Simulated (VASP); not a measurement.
Level of theory: rev-vdW-DF2, VASP's PBE PAW potentials (set 64) (plane waves; VASP 6.6.1).

A VASP calculation is set up with these files.

### INCAR
```
SYSTEM = SrTe
PREC = Accurate; ENCUT = 520; LREAL = .FALSE.
LASPH = .TRUE.
EDIFF = 1E-7; NELM = 100; ALGO = Normal
LMAXMIX = 4
ISMEAR = 0; SIGMA = 0.05
GGA = MK; LUSE_VDW = .TRUE.; AGGAC = 0.0
PARAM1 = 0.1234568; PARAM2 = 0.7114; ZAB_VDW = -1.8867
ISIF = 2
LWAVE = .FALSE.; LCHARG = .FALSE.
```

### KPOINTS
```
Automatic mesh
0
Gamma
7 7 7
0 0 0
```

**POSCAR**
```
SrTe
3.3629720
  0.0000000000   1.0000001313   1.0000001313
  1.0000001313   0.0000000000   1.0000001313
  1.0000001313   1.0000001313   0.0000000000
Sr Te
1 1
Direct
  0.0000000000   0.0000000000   0.0000000000
  0.5000000000   0.5000000000   0.5000000000
```

POTCAR, in this order: Sr_sv Te (PBE.64 set). Program: vasp_std.

The resulting files:

File OSZICAR:
```
       N       E                     dE             d eps       ncg     rms          rms(c)
DAV:   1     0.750935221164E+02    0.75094E+02   -0.69866E+03   480   0.116E+03
DAV:   2    -0.226827914800E+00   -0.75320E+02   -0.69815E+02   580   0.202E+02
DAV:   3    -0.464857738299E+01   -0.44217E+01   -0.43929E+01   696   0.452E+01
DAV:   4    -0.481361845179E+01   -0.16504E+00   -0.16486E+00   732   0.789E+00
DAV:   5    -0.481519248623E+01   -0.15740E-02   -0.15739E-02   640   0.871E-01    0.149E+01
DAV:   6    -0.468646907912E+01    0.12872E+00   -0.24894E-01   600   0.265E+00    0.902E+00
DAV:   7    -0.468506809954E+01    0.14010E-02   -0.26122E-01   672   0.306E+00    0.101E+00
DAV:   8    -0.468272884187E+01    0.23393E-02   -0.33052E-02   584   0.878E-01    0.265E-01
DAV:   9    -0.468296833982E+01   -0.23950E-03   -0.10871E-03   624   0.249E-01    0.826E-02
DAV:  10    -0.468311385596E+01   -0.14552E-03   -0.13769E-04   576   0.856E-02    0.248E-02
DAV:  11    -0.468313386642E+01   -0.20010E-04   -0.22293E-05   604   0.346E-02    0.268E-02
DAV:  12    -0.468313435829E+01   -0.49187E-06   -0.15019E-06   696   0.639E-03    0.711E-03
DAV:  13    -0.468313445232E+01   -0.94031E-07   -0.67891E-07   608   0.439E-03
   1 F= -.46831345E+01 E0= -.46831345E+01  d E =-.103353E-11
```

**OUTCAR**
```
------------------------ aborting loop because EDIFF is reached ----------------------------------------
  FORCE on cell =-STRESS in cart. coord.  units (eV):
  Direction    XX          YY          ZZ          XY          YZ          ZX
  --------------------------------------------------------------------------------------
  Total       -0.4682288     -0.4682288     -0.4682288      0.0000000      0.0000000      0.0000000
  in kB       -9.8620870     -9.8620870     -9.8620870      0.0000000      0.0000000      0.0000000
  external PRESSURE =      -9.8620870 kB  Pullay stress =       0.0000000 kB
  volume of cell :       76.07
      direct lattice vectors                 reciprocal lattice vectors
     0.000000000  3.362972441  3.362972441    -0.148677995  0.148677995  0.148677995
     3.362972441  0.000000000  3.362972441     0.148677995 -0.148677995  0.148677995
     3.362972441  3.362972441  0.000000000     0.148677995  0.148677995 -0.148677995
 POSITION                                       TOTAL-FORCE (eV/Angst)
 -----------------------------------------------------------------------------------
      0.00000      0.00000      0.00000         0.000000     -0.000000      0.000000
      3.36297      3.36297      3.36297        -0.000000      0.000000     -0.000000
 -----------------------------------------------------------------------------------
    total drift:                                0.000000      0.000000      0.000000
  FREE ENERGIE OF THE ION-ELECTRON SYSTEM (eV)
  ---------------------------------------------------
  free  energy   TOTEN  =        -4.6831344523 eV

  energy  without entropy=       -4.6831344523  energy(sigma->0) =       -4.68313445
```
(Selected blocks of OUTCAR.)

The compound is SrTe in the rock salt structure. This cell is one point of a volume scan, at 1.03 of the reference volume.
